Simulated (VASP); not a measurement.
# ZnAgH3 (Pm-3m) in VASP: further runs, part 2 of 2

VASP 6.6.1. The steps go on from the part before.

**3. Single point, PBEsol**

This run uses another cell than the first one, of 10.41 Å³/atom.

INCAR

```
ALGO     = Normal         # electronic algorithm
EDIFF    = 1E-6           # SCF threshold, eV
ENCUT    = 500            # plane-wave cutoff, eV
GGA      = PS             # functional
GGA_COMPAT= False        
ISIF     = 2              # what is computed and relaxed
ISMEAR   = 0              # smearing method
LASPH    = True           # aspherical terms in the spheres
LCHARG   = False          # write CHGCAR
LREAL    = False          # projectors in reciprocal space
LWAVE    = False          # write WAVECAR
NBANDS   = 21             # bands
NELM     = 120            # most SCF steps
PREC     = Accurate       # precision mode
SIGMA    = 0.05           # smearing width, eV
```

KPOINTS

```
k-points
0
Gamma
  6 6 6
```

POSCAR

```
ZnAgH3
1.0
    3.7342631223      0.0000000000      0.0000000000
    0.0000000000      3.7342631223      0.0000000000
    0.0000000000      0.0000000000      3.7342631223
Ag Zn H
1 1 3
Direct
    0.0000000000      0.0000000000      0.0000000000
    0.5000000000      0.5000000000      0.5000000000
    0.5000000000      0.5000000000      0.0000000000
    0.5000000000      0.0000000000      0.5000000000
    0.0000000000      0.5000000000      0.5000000000
```

Potentials or basis: VASP PAW PBE potentials, release 64 (Ag, Zn, H).

The run is started by

```bash
$ cat potpaw_PBE.64/Ag/POTCAR potpaw_PBE.64/Zn/POTCAR potpaw_PBE.64/H/POTCAR > POTCAR
$ mpirun -np 1 vasp_std > vasp.out
```

OUTCAR:

```text
EDIFF = 1E-6
   ENCUT = 500
   GGA = PS
   ISIF = 2
   ISMEAR = 0
   LASPH = True
   LREAL = False
   NELM = 120
   PREC = Accurate

 ion  position               nearest neighbor table
   1  0.000  0.000  0.000-   2 3.23   2 3.23   2 3.23   2 3.23   2 3.23   2 3.23   2 3.23   2 3.23

   2  0.500  0.500  0.500-   3 1.87   4 1.87   5 1.87   3 1.87   4 1.87   5 1.87   1 3.23   1 3.23
                             1 3.23   1 3.23   1 3.23   1 3.23   1 3.23   1 3.23
   3  0.500  0.500  0.000-   2 1.87   2 1.87
   4  0.500  0.000  0.500-   2 1.87   2 1.87
   5  0.000  0.500  0.500-   2 1.87   2 1.87

  LATTYP: Found a simple cubic cell.
 ALAT       =     3.7342631223

  Lattice vectors:

 A1 = (   3.7342631223,   0.0000000000,   0.0000000000)
 A2 = (   0.0000000000,   3.7342631223,   0.0000000000)
 A3 = (   0.0000000000,   0.0000000000,   3.7342631223)

Analysis of symmetry for initial positions (statically):
=====================================================================
 Subroutine PRICEL returns:
 Original cell was already a primitive cell.

 Routine SETGRP: Setting up the symmetry group for a
 simple cubic supercell.

 Subroutine GETGRP returns: Found 48 space group operations
 (whereof 48 operations were pure point group operations)
 out of a pool of 48 trial point group operations.

The static configuration has the point symmetry O_h .

Analysis of symmetry for dynamics (positions and initial velocities):
=====================================================================
 Subroutine PRICEL returns:
 Original cell was already a primitive cell.

 Routine SETGRP: Setting up the symmetry group for a
 simple cubic supercell.

 Subroutine GETGRP returns: Found 48 space group operations
 (whereof 48 operations were pure point group operations)
 out of a pool of 48 trial point group operations.

The dynamic configuration has the point symmetry O_h .

 Subroutine INISYM returns: Found 48 space group operations
 (whereof 48 operations are pure point group operations),
 and found     1 'primitive' translations

----------------------------------------------------------------------------------------

                                     Primitive cell

  volume of cell :      52.0733

  direct lattice vectors                    reciprocal lattice vectors
     3.734263122  0.000000000  0.000000000     0.267790449  0.000000000  0.000000000
     0.000000000  3.734263122  0.000000000     0.000000000  0.267790449  0.000000000
     0.000000000  0.000000000  3.734263122     0.000000000  0.000000000  0.267790449

  length of vectors
     3.734263122  3.734263122  3.734263122     0.267790449  0.267790449  0.267790449

  position of ions in fractional coordinates (direct lattice)
     0.000000000  0.000000000  0.000000000
     0.500000000  0.500000000  0.500000000
     0.500000000  0.500000000  0.000000000
     0.500000000  0.000000000  0.500000000
     0.000000000  0.500000000  0.500000000

  ion indices of the primitive-cell ions
   primitive index   ion index
                 1           1
                 2           2
                 3           3
                 4           4
[... 24 lines left out ...]
 ===========================================

 Found     20 irreducible k-points:

 Following reciprocal coordinates:
            Coordinates               Weight
  0.000000  0.000000  0.000000      1.000000
  0.166667  0.000000  0.000000      6.000000
  0.333333  0.000000  0.000000      6.000000
  0.500000  0.000000  0.000000      3.000000
  0.166667  0.166667  0.000000     12.000000
  0.333333  0.166667  0.000000     24.000000
[... 12 lines left out ...]
  0.500000  0.500000  0.333333      6.000000
  0.500000  0.500000  0.500000      1.000000
   k-points           NKPTS =     20   k-points in BZ     NKDIM =     20   number of bands    NBANDS=     21
   number of dos      NEDOS =    301   number of ions     NIONS =      5
   total plane-waves  NPLWV =  21952
   dimension x,y,z NGX =    28 NGY =   28 NGZ =   28
   dimension x,y,z NGXF=    56 NGYF=   56 NGZF=   56
   ions per type =               1   1   3
   NGX,Y,Z   is equivalent  to a cutoff of  12.47, 12.47, 12.47 a.u.
   NGXF,Y,Z  is equivalent  to a cutoff of  24.93, 24.93, 24.93 a.u.
 SYSTEM =  unknown system
   PREC   = accura    normal or accurate (medium, high low for compatibility)
   ISTART =      0    job   : 0-new  1-cont  2-samecut
   ICHARG =      2    charge: 1-file 2-atom 10-const
   ISPIN  =      1    spin polarized calculation?
   LNONCOLLINEAR =      F non collinear calculations
   LSORBIT =      F    spin-orbit coupling
   LASPH  =      T    aspherical Exc in radial PAW
   ENCUT  =  500.0 eV  36.75 Ry    6.06 a.u.   6.81  6.81  6.81*2*pi/ulx,y,z
   NELM   =    120;   NELMIN=  2; NELMDL= -5     # of ELM steps
   EDIFF  = 0.1E-05   stopping-criterion for ELM
   LREAL  =      F    real-space projection
   EDIFFG = 0.1E-04   stopping-criterion for IOM
   NSW    =      0    number of steps for IOM
   IBRION =     -1    ionic relax: 0-MD 1-quasi-New 2-CG
   NFREE  =      0    steps in history (QN), initial steepest desc. (CG)
   ISIF   =      2    stress and relaxation
   ISYM   =      2    0-nonsym 1-usesym 2-fastsym
   POTIM  = 0.5000    time-step for ionic-motion
   TEBEG  =    0.0;   TEEND  =   0.0 temperature during run
   PSTRESS=    0.0 pullay stress
   NELECT =      26.0000    total number of electrons
   NUPDOWN=      -1.0000    fix difference up-down
   EMIN   =  10.00;   EMAX   =-10.00  energy-range for DOS
   EFERMI =   0.00;   METHOD = LEGACY
   ISMEAR =     0;   SIGMA  =   0.05  broadening in eV -4-tet -1-fermi 0-gaus
   EFERMI_NEDOS =   21; number of points for ismear=-14 and -15
   IALGO  =     38    algorithm
   IMIX   =      4    mixing-type and parameters
     AMIX     =   0.40;   BMIX     =  1.00
     AMIX_MAG =   1.60;   BMIX_MAG =  1.00
  volume/ion in A,a.u.               =      10.41        70.28
  Fermi-wavevector in a.u.,A,eV,Ry     =   1.298756  2.454294 22.949874  1.686768
  Thomas-Fermi vector in A             =   2.430064
   LORBIT       =      0    0 simple, 1 ext, 2 COOP (PROOUT), +10 PAW based schemes
   GGA     = PS    functional components
   LHFCALC =     F    Hartree Fock is set to
   AEXX    =    0.0000 exact exchange contribution
   IVDW    =     0    specifies the selected vdW correction
   LEPSILON=     F    determine dielectric tensor
   LRPA    =     F    only Hartree local field effects (RPA)
 non-spin polarized calculation
 Gauss-broadening in eV      SIGMA  =   0.05
  energy-cutoff  :      500.00
  volume of cell :       52.07
 maximum number of plane-waves:      1357
 NGX is ok and might be reduce to    28
   NGX = 13   NGY = 13   NGZ = 13

 number of electron      26.0000026 magnetization

 Free energy of the ion-electron system (eV)
  ---------------------------------------------------
  ext. energy  EPLUGINS =         0.00000000
  ---------------------------------------------------
  free energy    TOTEN  =       -12.04964383 eV

  energy without entropy =      -12.04880704  energy(sigma->0) =      -12.04922543

 E-fermi :   3.1510     XC(G=0): -10.5664

 val. band max:        2.9658196774   @ k =   0.5000   0.5000   0.3333
 cond. band min:       3.1564597535   @ k =   0.5000   0.5000   0.0000
 fundamental gap:      0.1906400761
 Fermi energy:         3.1510104809

 k-point     1 :       0.0000    0.0000    0.0000
  band No.  band energies     occupation
      1      -6.5652      2.00000
      2      -4.7996      2.00000
      3      -4.7996      2.00000
      4      -4.0143      2.00000
      5      -4.0143      2.00000
      6      -4.0143      2.00000
[... 469 lines left out ...]
     20      18.5123      0.00000
     21      18.5123      0.00000

------------------------ aborting loop because EDIFF is reached ----------------------------------------

  FORCE on cell =-STRESS in cart. coord.  units (eV):
  Direction    XX          YY          ZZ          XY          YZ          ZX
  --------------------------------------------------------------------------------------
  -------------------------------------------------------------------------------------
  Total       -2.3206011     -2.3206011     -2.3206011     -0.0000000     -0.0000000      0.0000000
  in kB      -71.3996913    -71.3996913    -71.3996913     -0.0000000     -0.0000000      0.0000000
  external PRESSURE =     -71.3996913 kB  Pullay stress =       0.0000000 kB

 VOLUME and BASIS-vectors are now :
 -----------------------------------------------------------------------------
  energy-cutoff  :      500.00
  volume of cell :       52.07
      direct lattice vectors                 reciprocal lattice vectors
     3.734263122  0.000000000  0.000000000     0.267790449  0.000000000  0.000000000
     0.000000000  3.734263122  0.000000000     0.000000000  0.267790449  0.000000000
     0.000000000  0.000000000  3.734263122     0.000000000  0.000000000  0.267790449

 POSITION                                       TOTAL-FORCE (eV/Angst)
 -----------------------------------------------------------------------------------
      0.00000      0.00000      0.00000         0.000000      0.000000      0.000000
      1.86713      1.86713      1.86713         0.000000      0.000000      0.000000
      1.86713      1.86713      0.00000         0.000000      0.000000      0.000000
      1.86713      0.00000      1.86713         0.000000      0.000000      0.000000
      0.00000      1.86713      1.86713         0.000000      0.000000      0.000000
 -----------------------------------------------------------------------------------
    total drift:                                0.000000      0.000000      0.000000

  FREE ENERGIE OF THE ION-ELECTRON SYSTEM (eV)
  ---------------------------------------------------
  free  energy   TOTEN  =       -12.0496438318 eV

  energy  without entropy=      -12.0488070362  energy(sigma->0) =      -12.04922543
```

Run time: 32 s. Hardware: 1 thread of Intel Xeon (Emerald Rapids), shared host; peak memory 0.16 GiB.

What came out:

```yaml
Free_energy: -12.0496 eV
Pressure: -7.1 GPa
Band_gap_on_the_k_mesh: zero (bands 13 and 14 overlap by 2.06 eV)
```

Levels at points of the mesh, in eV from the Fermi level:
```tsv
k point	band 10	band 11	band 12	band 13	band 14	band 15	band 16	band 17
(0.00, 0.00, 0.00)	-3.83	-3.83	0.50	0.50	2.71	2.71	2.71	3.34
(0.50, 0.00, 0.00)	-4.15	-3.84	-3.37	0.13	3.06	5.49	5.49	6.48
(0.50, 0.50, 0.00)	-3.98	-3.98	-3.65	-2.43	0.01	4.99	6.06	6.12
(0.50, 0.50, 0.50)	-3.63	-1.85	-1.85	-1.85	-1.56	2.19	2.19	2.19
```

Caveat: the cell stands under tension; the PAW data sets were made with another functional, which shifts forces and pressure a little.

**4. Single point, PBEsol**

This run uses another cell than the first one, of 14.61 Å³/atom.

INCAR

```
PREC = Accurate ; ENCUT = 500
EDIFF = 1E-6 ; ISMEAR = 0
SIGMA = 0.05 ; LREAL = False
LASPH = True ; NELM = 120
ALGO = Normal ; ISIF = 2
LWAVE = False ; LCHARG = False
GGA = PS ; NBANDS = 21
GGA_COMPAT = False
```

KPOINTS

```
regular mesh
0
Gamma
  4 4 4
```

Edit POSCAR of step 3 so:

```diff
@@ -2,5 +2,5 @@
 1.0
-    3.7342631223      0.0000000000      0.0000000000
-    0.0000000000      3.7342631223      0.0000000000
-    0.0000000000      0.0000000000      3.7342631223
+    4.1800000000      0.0000000000      0.0000000000
+    0.0000000000      4.1800000000      0.0000000000
+    0.0000000000      0.0000000000      4.1800000000
 Ag Zn H
```

The run is started by

```bash
$ cat potpaw_PBE.64/Ag/POTCAR potpaw_PBE.64/Zn/POTCAR potpaw_PBE.64/H/POTCAR > POTCAR
$ mpirun -np 1 vasp_std > vasp.out
```

It took 13 s on 1 thread of Intel Xeon 8481C, shared host; peak memory 0.17 GiB.

Results (log left out):

```yaml
Free_energy: -10.5636 eV
Pressure: -13.1 GPa
Band_gap_on_the_k_mesh: zero (bands 13 and 14 overlap by 1.64 eV)
```

Levels at points of the mesh, in eV from the Fermi level:
```tsv
k point	band 11	band 12	band 13	band 14	band 15	band 16
(0.00, 0.00, 0.00)	-3.45	0.06	0.06	2.01	2.89	2.89
(0.50, 0.00, 0.00)	-3.45	-3.09	-0.06	2.18	4.71	4.74
(0.50, 0.50, 0.00)	-3.46	-3.35	-2.59	0.04	3.38	5.29
(0.50, 0.50, 0.50)	-1.85	-1.85	-1.85	-1.58	1.74	2.58
```

Caveat: the k points lie up to 0.38 Å⁻¹ apart, too coarse for converged energies and pressures of a metal; the PAW data sets were made with another functional, which shifts forces and pressure a little.

**5. Summary**

| cell | k mesh | smearing | gap on the mesh (eV) | pressure (GPa) |
| --- | --- | --- | --- | --- |
| a = 3.548 Å, 5 atoms | 10 × 10 × 10 | fermi-dirac 0.15 eV | none | 3.0 |
| a = 3.734 Å, 5 atoms | 6 × 6 × 6 | gaussian 0.05 eV | none | -7.1 |
| a = 4.180 Å, 5 atoms | 4 × 4 × 4 | gaussian 0.05 eV | none | -13.1 |

Alike in all rows: task single point; level PBEsol; potentials or basis VASP PAW PBE potentials, release 64 (Ag, Zn, H); no spin polarisation; cutoff (eV) 500.

Caveats: some runs use coarse meshes; the PAW data sets were made with another functional, which shifts forces and pressure a little; the cell stands under tension (at least some runs).

Absolute energies hang on the potentials; compare differences alone.

The gap in the log of VASP goes by the Fermi energy; the results here count the filled bands.